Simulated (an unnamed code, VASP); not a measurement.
MgCdO: VASP beside the unnamed code

The input INCAR:

```
SYSTEM = MgCdO
PREC = Accurate
ENCUT = 600
EDIFF = 1E-6
ISMEAR = 0
SIGMA = 0.1
LREAL = .False.
LASPH = .True.
NELM = 100
ALGO = Normal
ISIF = 3
LWAVE = .False.
LCHARG = .False.
GGA = PE
IBRION = 2
NSW = 90
EDIFFG = -0.04
```

Contents of KPOINTS:

```
Automatic mesh
0
Gamma
  6 6 4
  0 0 0
```

Contents of POSCAR:

```
MgCdO
1.0
    3.2278556000      0.0000000000      0.0000000000
    0.0000000000      3.2278556000      0.0000000000
    0.0000000000      0.0000000000      4.4375386800
Mg Cd O
1 1 1
Direct
    0.0000000000      0.0000000000      0.5000000000
    0.0000000000      0.0000000000      0.0000000000
    0.5000000000      0.5000000000      0.0000000000
```

Input for the unnamed code:

```yaml
crystal:
  lattice:
    - [3.2278556, 0.0, 0.0]
    - [0.0, 3.2278556, 0.0]
    - [0.0, 0.0, 4.43753868]
  atoms:
    - { symbol: Mg, position: [0.0, 0.0, 0.5] }
    - { symbol: Cd, position: [0.0, 0.0, 0.0] }
    - { symbol: O, position: [0.5, 0.5, 0.0] }
basis:
  ecutwfc: 420
kpoints:
  mp_grid: { grid: [6, 6, 4] }
hamiltonian:
  xc: pbe
scf:
  occupations: { method: gaussian, width: 0.1 }
  lower_state_search: "off"
output:
  forces: true
  stress: true
  eigenvalues: true
relax:
  adjacent_minimum: "off"
  f_tol: 0.04
  max_steps: 70
  cell: { stress_tol: 0.4 }
```

Change from the starting cell: species swapped into the TiOF type (P4/mmm, No. 123).

Alike in both runs: task relaxation of cell and atoms; functional PBE; k mesh 6 × 6 × 4; occupations gaussian, width 0.1 eV; no spin polarisation.

|  | VASP | unnamed code |
| --- | --- | --- |
| version | VASP 6.6.1 | unnamed code |
| potentials or method | VASP PAW PBE potentials, release 64 (Mg, Cd, O) | scalar-relativistic, plane waves, PAW |
| plane-wave cutoff (eV) | 600 | 420 |
| valence electrons in the cell | 20 | 36 |

VASP gave:

| Item | Value |
| --- | --- |
| gap on the k mesh at the Fermi level, each at its own relaxed structure (eV) | none |
| relaxed volume (Å³/atom) | 20.65 |
| relaxed cell length with the largest relative difference (Å) | 6.101 |
| energy change over the relaxation (meV/atom) | -798 |

Task: Which values does the unnamed code return?

Result: gap on the k mesh at the Fermi level, each at its own relaxed structure (eV): none; relaxed volume (Å³/atom): 22.49; relaxed cell length with the largest relative difference (Å): 6.704; energy change over the relaxation (meV/atom): -853.

A gap of «none» marks a metal or a gap that the smearing closes. One of these differences is far larger than is usual between the two programs; its cause wasn't traced. The two sets of potentials don't hold the same shells in valence.

Caveats: the volume moved by over 15 % (VASP).

How long it took:

- unnamed code: 19 s of wall time on 1 thread of an Intel Xeon 6975P-C (Granite Rapids), started by `dft run input.yaml --threads 1 --pin off --max-ram 2560MiB --backend cpu --events-out ev --progress --plain --runs-dir out`.

Each time is that of a single run on a host shared with other jobs, which can slow it. The unnamed code's time covers its whole relaxation, of 17 steps. The unnamed code was a development build. These times show the scale of the cost.
